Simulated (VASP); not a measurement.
OSZICAR of a VASP run on K₂S (antifluorite):

### OSZICAR
```
       N       E                     dE             d eps       ncg     rms          rms(c)
DAV:   1     0.161433200071E+03    0.16143E+03   -0.11436E+04   320   0.132E+03
DAV:   2     0.800185168302E+00   -0.16063E+03   -0.15726E+03   384   0.356E+02
DAV:   3    -0.105657099203E+02   -0.11366E+02   -0.11347E+02   608   0.727E+01
DAV:   4    -0.107832022260E+02   -0.21749E+00   -0.21746E+00   432   0.979E+00
DAV:   5    -0.107945129469E+02   -0.11311E-01   -0.11311E-01   544   0.135E+00    0.567E+00
DAV:   6    -0.942860813976E+01    0.13659E+01   -0.40319E+00   336   0.887E+00    0.504E+00
DAV:   7    -0.934911908871E+01    0.79489E-01   -0.11897E+00   400   0.413E+00    0.401E+00
DAV:   8    -0.936600554869E+01   -0.16886E-01   -0.23227E-01   360   0.225E+00    0.515E-01
DAV:   9    -0.936178719147E+01    0.42184E-02   -0.64875E-02   416   0.964E-01    0.435E-01
DAV:  10    -0.936650709061E+01   -0.47199E-02   -0.75877E-03   344   0.422E-01    0.992E-02
DAV:  11    -0.936680855385E+01   -0.30146E-03   -0.20744E-03   424   0.180E-01    0.312E-02
DAV:  12    -0.936700511246E+01   -0.19656E-03   -0.77456E-04   352   0.109E-01    0.512E-02
DAV:  13    -0.936699615436E+01    0.89581E-05   -0.77434E-05   480   0.311E-02    0.246E-02
DAV:  14    -0.936699537340E+01    0.78096E-06   -0.93197E-06   368   0.119E-02    0.783E-03
DAV:  15    -0.936699528019E+01    0.93211E-07   -0.43481E-07   416   0.377E-03
   1 F= -.99311507E+01 E0= -.99311507E+01  d E =-.715490E-14
```

Q: Which electronic solver shows in the log?

A: It is blocked Davidson (ALGO = Normal, or the opening steps of other solvers). The INCAR had ALGO = Normal.

Q: Can the final energy be trusted as converged?

A: The calculation finished and met its thresholds. It stopped with EDIFF = 1E-7, NELM = 100 (PBE GGA with D3 dispersion (zero damping), plane waves, VASP's PBE PAW potentials (set 64)).

The compound is K2S in the antifluorite structure. This cell is one point of a volume scan, at 0.94 of the reference volume.
